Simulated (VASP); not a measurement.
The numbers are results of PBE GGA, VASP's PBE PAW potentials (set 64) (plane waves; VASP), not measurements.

Input for VASP

### POSCAR
```
Li2Se
4.3274940
  0.0000000000   0.7071066996   0.7071066996
  0.7071066996   0.0000000000   0.7071066996
  0.7071066996   0.7071066996   0.0000000000
Li Se
2 1
direct
  0.2500000000   0.2500000000   0.2500000000
  0.7500000000   0.7500000000   0.7500000000
  0.0000000000   0.0000000000   0.0000000000
```

**INCAR**
```
ALGO = Normal
EDIFF = 1E-6
ENCUT = 520
GGA = PE
ISIF = 2
ISMEAR = 0
LASPH = T
LCHARG = F
LMAXMIX = 4
LREAL = F
LWAVE = F
NELM = 100
PREC = Accurate
SIGMA = 0.05
SYSTEM = Li2Se
```

KPOINTS:
```
K-points
0
gamma
  5 5 5
0 0 0
```

POTCAR, in this order: Li_sv Se (PBE.64 set). Program: vasp_std.

Output of the run:

File OSZICAR:
```
       N       E                     dE             d eps       ncg     rms          rms(c)
DAV:   1     0.368189363590E+02    0.36819E+02   -0.57795E+03   200   0.116E+03
DAV:   2    -0.574670347102E+01   -0.42566E+02   -0.39862E+02   256   0.181E+02
DAV:   3    -0.110252122513E+02   -0.52785E+01   -0.52633E+01   360   0.534E+01
DAV:   4    -0.112991863690E+02   -0.27397E+00   -0.27358E+00   282   0.123E+01
DAV:   5    -0.113050552817E+02   -0.58689E-02   -0.58687E-02   310   0.181E+00    0.271E+00
DAV:   6    -0.111187262923E+02    0.18633E+00   -0.34654E-01   212   0.259E+00    0.168E+00
DAV:   7    -0.111056373628E+02    0.13089E-01   -0.16236E-01   258   0.192E+00    0.730E-01
DAV:   8    -0.111142215744E+02   -0.85842E-02   -0.21586E-02   256   0.104E+00    0.203E-01
DAV:   9    -0.111143316578E+02   -0.11008E-03   -0.13547E-03   270   0.214E-01    0.102E-01
DAV:  10    -0.111147350836E+02   -0.40343E-03   -0.70894E-04   216   0.156E-01    0.393E-02
DAV:  11    -0.111147415992E+02   -0.65156E-05   -0.70953E-05   270   0.491E-02    0.175E-02
DAV:  12    -0.111147433278E+02   -0.17287E-05   -0.15399E-05   216   0.234E-02    0.323E-03
DAV:  13    -0.111147431076E+02    0.22018E-06   -0.38082E-07   240   0.399E-03
   1 F= -.11114743E+02 E0= -.11114743E+02  d E =-.297793E-14
```

OUTCAR:
```
------------------------ aborting loop because EDIFF is reached ----------------------------------------
  FORCE on cell =-STRESS in cart. coord.  units (eV):
  Direction    XX          YY          ZZ          XY          YZ          ZX
  --------------------------------------------------------------------------------------
  Total       -0.6109546     -0.6109546     -0.6109546      0.0000000      0.0000000     -0.0000000
  in kB      -17.0814689    -17.0814689    -17.0814689      0.0000000      0.0000000     -0.0000000
  external PRESSURE =     -17.0814689 kB  Pullay stress =       0.0000000 kB
  volume of cell :       57.31
      direct lattice vectors                 reciprocal lattice vectors
     0.000000000  3.060000000  3.060000000    -0.163398693  0.163398693  0.163398693
     3.060000000  0.000000000  3.060000000     0.163398693 -0.163398693  0.163398693
     3.060000000  3.060000000  0.000000000     0.163398693  0.163398693 -0.163398693
 POSITION                                       TOTAL-FORCE (eV/Angst)
 -----------------------------------------------------------------------------------
      1.53000      1.53000      1.53000         0.000000      0.000000      0.000000
      4.59000      4.59000      4.59000        -0.000000     -0.000000     -0.000000
      0.00000      0.00000      0.00000         0.000000     -0.000000      0.000000
 -----------------------------------------------------------------------------------
    total drift:                                0.000000     -0.000000      0.000000
  FREE ENERGIE OF THE ION-ELECTRON SYSTEM (eV)
  ---------------------------------------------------
  free  energy   TOTEN  =       -11.1147431076 eV

  energy  without entropy=      -11.1147431076  energy(sigma->0) =      -11.11474311
```
(Selected blocks of OUTCAR.)

### OUTCAR
```
 val. band max:        0.6889247650   @ k =   0.0000   0.0000   0.0000

 cond. band min:       3.8459169182   @ k =   0.0000   0.0000   0.0000


 Fermi energy:         0.9446082005

 k-point     1 :       0.0000    0.0000    0.0000
  band No.  band energies     occupation
      1     -44.1385      2.00000
      2     -44.1197      2.00000
      3     -10.5543      2.00000
      4       0.6889      2.00000
      5       0.6889      2.00000
      6       0.6889      2.00000
      7       3.8459      0.00000
      8       6.2720      0.00000
      9       6.2720      0.00000
     10       6.2720      0.00000

 k-point     2 :       0.2000    0.0000    0.0000
  band No.  band energies     occupation
      1     -44.1367      2.00000
      2     -44.1215      2.00000
      3     -10.4503      2.00000
      4      -0.5507      2.00000
      5       0.4996      2.00000
      6       0.4996      2.00000
      7       4.7565      0.00000
      8       6.7043      0.00000
      9       6.7043      0.00000
     10       7.0352      0.00000

 k-point     3 :       0.4000    0.0000    0.0000
  band No.  band energies     occupation
      1     -44.1319      2.00000
      2     -44.1261      2.00000
      3     -10.2664      2.00000
      4      -1.8399      2.00000
      5       0.2440      2.00000
      6       0.2440      2.00000
      7       5.4759      0.00000
      8       6.6775      0.00000
      9       6.6775      0.00000
     10       8.2080      0.00000

 k-point     4 :       0.2000    0.2000    0.0000
  band No.  band energies     occupation
      1     -44.1363      2.00000
      2     -44.1219      2.00000
      3     -10.4166      2.00000
      4      -0.3593      2.00000
      5       0.1353      2.00000
      6       0.1353      2.00000
      7       4.8822      0.00000
      8       6.4264      0.00000
      9       7.3762      0.00000
     10       7.3762      0.00000

 k-point     5 :       0.4000    0.2000    0.0000
...
```

The compound is Li2Se in the antifluorite structure. The cell was not relaxed at this level.
